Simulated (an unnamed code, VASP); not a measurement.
# Cross-check of C (V_C) between VASP and the unnamed code

One calculation is typed for both programs; each brings its own data sets. How far apart do they land? The cell is taken from a series of runs on this material, whose earlier steps may have relaxed, scaled, displaced or heated it; both programs get it as it stands.

Method: plane waves, with VASP 6.6.1 beside it; PBE0 form with 17 % exact exchange, in the unnamed code.

In doubt: a hybrid run on one k-point (step 3), which bears on gaps, levels and energies.

### 1. Set-up

The cell holds 31 atoms: 31 C. Cell: a = 6.186 Å, b = 6.186 Å, c = 6.186 Å, α = 109.5°, β = 109.5°, γ = 109.5°. It derives from C (C (Fd-3m)). Nearest the centre at fractional (0.250, 0.250, 0.250): C7 at 1.66 Å, C10 at 1.66 Å, C1 at 1.67 Å, C6 at 1.67 Å, C22 at 2.48 Å, C30 at 2.48 Å, C17 at 2.48 Å, C19 at 2.48 Å. The cell carries charge −2.

Structure file:

```xyz
31
Lattice="-3.5716 3.5716 3.5716 3.5716 -3.5716 3.5716 3.5716 3.5716 -3.5716" Properties=species:S:1:pos:R:3 pbc="T T T"
C     3.4828    3.5483    3.4785
C     0.0282    5.3791    1.7540
C     3.5675    0.0148    0.0003
C     0.0049    1.7724    5.3577
C     5.3619    0.0148    1.7773
C     1.8749    1.8102   -0.0925
C     1.8742   -0.0226    1.8699
C     5.3622    1.7724    0.0004
C     0.0280    3.5511    0.0235
C    -0.0881    1.8102    1.8705
C     0.0047    0.0148    3.5632
C     3.5678    1.7724    1.7774
C     1.7816    0.0149    5.3575
C     1.7584    5.3792    0.0237
C     1.7582    3.5514    1.7538
C     1.7818    1.7724    3.5635
C     6.2712   -0.8542    0.8695
C     2.7028    0.9254   -0.9208
C     2.6581   -0.8540    0.9081
C     2.6550    4.4335    2.6508
C     0.9125    2.6413   -0.8761
C     0.9124   -0.8540    2.6538
C     4.4647    0.8937    0.8887
C    -0.8717    2.6412    0.9082
C    -0.9165    0.9254    2.6984
C     2.6583    2.6415    0.8697
C     2.7028    0.8618    2.6983
C     0.8740   -0.8542    6.2669
C     0.8930    4.4652    0.8886
C     0.8739    2.6414    2.6540
C     0.8931    0.8936    4.4604
```

### 2. VASP: single point, PBE0 form with 17 % exact exchange

With cell and atoms fixed, the geometry can't cause a difference; cores, projectors, grids and the points listed under the comparison can.

Lines of VASP's logs that name or quote its potential files are left out.

The run reads the wave functions of an earlier VASP run, which isn't shown here.

INCAR reads:

```
SYSTEM = C
PREC = Accurate
ENCUT = 520
EDIFF = 1E-06
NELM = 100
ISMEAR = 0
SIGMA = 0.01
LREAL = Auto
ALGO = Normal
LHFCALC = .TRUE.
AEXX = 0.17
GGA = PE
LASPH = .TRUE.
NELECT = 126
NBANDS = 84
PRECFOCK = Fast
LORBIT = 11
LWAVE = .FALSE.
LCHARG = .FALSE.
ISIF = 2
```

POSCAR reads:

```
C
1.0
   -3.5715623594      3.5715623594      3.5715623594
    3.5715623594     -3.5715623594      3.5715623594
    3.5715623594      3.5715623594     -3.5715623594
C
31
Direct
    0.9837171109      0.9745560134      0.9843181229
    0.9985974316      0.2494942960      0.7569988468
    0.0021174625      0.4994735380      0.5015093360
    0.9981784936      0.7507345069      0.2488027830
    0.2508854828      0.9994423748      0.7527107867
    0.2404710666      0.2495240649      0.5158984006
    0.2586145021      0.5241580849      0.2592111372
    0.2481745570      0.7507244618      0.9987962381
    0.5004276253      0.0072119170      0.5010513012
    0.5152758038      0.2495204839      0.2410842896
    0.5009009261      0.4994870277      0.0027287274
    0.4969614228      0.7482983698      0.7475982341
    0.7521110014      0.9994450852      0.2515052380
    0.7563778097      0.2494962000      0.9992278700
    0.7426892677      0.4916507809      0.7433025872
    0.7470019374      0.7483079415      0.4975730494
    0.0021478057      0.9996635381      0.7583563251
    0.0006397603      0.2494690008      0.5079282619
    0.0075749027      0.4992515111      0.2525763073
    0.9917525456      0.7427753952      0.9923429835
    0.2471108860      0.0050992862      0.4975136786
    0.2519563628      0.4992468667      0.0081720236
    0.2495292953      0.7494582762      0.7501504461
    0.4968929994      0.0051022210      0.2477223410
    0.5073200447      0.2494637562      0.0012587695
    0.4915461571      0.4939097460      0.7419442015
    0.4983963629      0.7561253971      0.4990135838
    0.7577555978      0.9996834195      0.0027741755
    0.7495016380      0.2494244106      0.7501211782
    0.7413266212      0.4938806509      0.4921258778
    0.7495231541      0.7494621841      0.2501282301
```

KPOINTS reads:

```
Automatic mesh
0
Gamma
1 1 1
0 0 0
```

PAW data sets: C (PBE family, release 64).

Run with:

```sh
$ export OMP_NUM_THREADS=4
$ mpirun -np 1 vasp_gam
```

Numbers of over 12 decimals in the logs are rounded to 6 here.

The program printed:

```text
[banner, memory and clock lines left out]
running    1 mpi-ranks, on    1 nodes
[...]
Offloading initialized ...    1 GPUs detected
[...]
LDA part: xc-table for (Slater+PW92), standard interpolation
 found WAVECAR, reading the header
 POSCAR, INCAR and KPOINTS ok, starting setup
[...]
reading WAVECAR
 the WAVECAR file was read successfully
 initial charge from wavefunction
 entering main loop
       N       E                     dE             d eps       ncg     rms          rms(c)
DAV:   1    -0.292471664568E+03   -0.29247E+03   -0.18493E+00   184   0.524E+00    0.200E+00
DAV:   2    -0.292472346285E+03   -0.68172E-03   -0.31020E-02   200   0.651E-01    0.114E+00
DAV:   3    -0.292467402082E+03    0.49442E-02   -0.46606E-03   192   0.247E-01    0.618E-01
DAV:   4    -0.292466146406E+03    0.12557E-02   -0.14139E-03   192   0.132E-01    0.326E-01
DAV:   5    -0.292465820524E+03    0.32588E-03   -0.29756E-04   200   0.622E-02    0.175E-01
DAV:   6    -0.292465734759E+03    0.85765E-04   -0.77179E-05   192   0.324E-02    0.938E-02
DAV:   7    -0.292465713341E+03    0.21418E-04   -0.18528E-05   200   0.161E-02    0.507E-02
DAV:   8    -0.292465708327E+03    0.50141E-05   -0.41690E-06   168   0.799E-03    0.284E-02
DAV:   9    -0.292465707503E+03    0.82414E-06   -0.12640E-06   116   0.488E-03
   1 F= -.29246571E+03 E0= -.29246571E+03  d E =-.170361E-20
```

OUTCAR, selected parts (step 2):

```text
  Total       31.6867224     14.2996522     31.7019828      0.0033779      0.0179919     -0.0003560
  in kB      278.5820938    125.7191259    278.7162598      0.0296973      0.1581804     -0.0031298
  external PRESSURE =     227.6724931 kB  Pullay stress =       0.0000000 kB

 POSITION                                       TOTAL-FORCE (eV/Angst)
 -----------------------------------------------------------------------------------
      3.48283      3.54827      3.47854        -0.004996      0.033456     -0.005382
      0.02820      5.37914      1.75397        -0.006482     -0.011327      0.001518
      3.56751      0.01483      0.00029         0.003129     -0.001677     -0.014001
      0.00485      1.77238      5.35774        -0.022252      0.006802     -0.004245
      5.36187      0.01484      1.77727         0.001206     -0.003849      0.015181
      1.87490      1.81023     -0.09252         0.007201     -0.033037     -0.008710
      1.87419     -0.02262      1.86993         0.016447      0.033963      0.015539
      5.36215      1.77237      0.00037        -0.008427      0.007824     -0.014882
      0.02799      3.55109      0.02353        -0.001760      0.013215     -0.001133
     -0.08811      1.81021      1.87047        -0.013068     -0.037526      0.012353
      0.00470      0.01480      3.56320        -0.014453     -0.002933      0.001071
      3.56776      1.77243      1.77743        -0.000887      0.003499      0.011482
      1.78164      0.01490      5.35753         0.016704     -0.007331     -0.001633
      1.75845      5.37916      0.02374        -0.003747     -0.011877     -0.003251
[...]
-----------------------------------------------------------------------------------
    total drift:                                0.001078      0.013538     -0.037314

  FREE ENERGIE OF THE ION-ELECTRON SYSTEM (eV)
  ---------------------------------------------------
  free  energy   TOTEN  =      -292.4657075028 eV

  energy  without entropy=     -292.4657075028  energy(sigma->0) =     -292.46570750

[... 3 further parts left out ...]
[key lines of the parts left out:]
E-fermi :  11.0209
```

The run ends at a pressure of 22.77 GPa, with forces up to 0.062 eV/Å.

(Part 1 of 2 ends here.)

[Lines on the potential files, build, host, timing and source positions are cut from VASP's logs without a mark.]

[Logs are printed without paths, hosts, clocks, repeated set-up lines and the standing remarks that a program may print on its own settings, such as how far it seeks lower states.]

[Hosts, paths, dates, database ids (printed as entryN), source tags and the programs' standing remarks are cut or masked in the printed files.]

[VASP runs that did not converge can be left out without a line of their own.]
